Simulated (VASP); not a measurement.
Write the native input for VASP 6.6.1 that does the following.

- Task: single point
- Functional: PBEsol
- Potentials or basis: VASP PAW PBE potentials, release 64 (Li_sv, Te, O)
- Cutoff: 520 eV
- k mesh: 6 × 6 × 6
- Occupations: fermi-dirac, width 0.05 eV
- Spin: no spin polarisation
- Dipole correction: no
- Further INCAR settings: ALGO = Normal; EDIFF = 1e-06; NBANDS = 22

The structure of LiTeO3 lies in POSCAR:

```
LiTeO3
1.0
    4.0154780919      0.0000000000      0.0000000000
    0.0000000000      4.0154780919      0.0000000000
    0.0000000000      0.0000000000      4.0154780919
Li Te O
1 1 3
Direct
    0.0000000000      0.0000000000      0.0000000000
    0.5000000000      0.5000000000      0.5000000000
    0.5000000000      0.5000000000      0.0000000000
    0.0000000000      0.5000000000      0.5000000000
    0.5000000000      0.0000000000      0.5000000000
```

One way to write it, as run:

INCAR

```
SYSTEM = LiTeO3
ALGO = Normal
EDIFF = 1E-6
ENCUT = 520
GGA = PS
ISIF = 2
ISMEAR = -1
LASPH = .True.
LCHARG = .True.
LELF = .True.
LREAL = .False.
LVHAR = .True.
LWAVE = .False.
NBANDS = 22
NELM = 80
PREC = Accurate
SIGMA = 0.05
```

KPOINTS

```
k-points
0
Gamma
  6 6 6
  0 0 0
```

Potentials or basis: VASP PAW PBE potentials, release 64 (Li_sv, Te, O).

Run with:

```sh
$ cat potpaw_PBE.64/Li_sv/POTCAR potpaw_PBE.64/Te/POTCAR potpaw_PBE.64/O/POTCAR > POTCAR
$ mpirun -np 1 vasp_std > vasp.out
```

Run time: 45 s on 1 thread of Intel(R) Xeon(R) Platinum 8259CL CPU @ 2.50GHz (Skylake/Cascade Lake), on a shared host, peak memory 0.18 GiB.
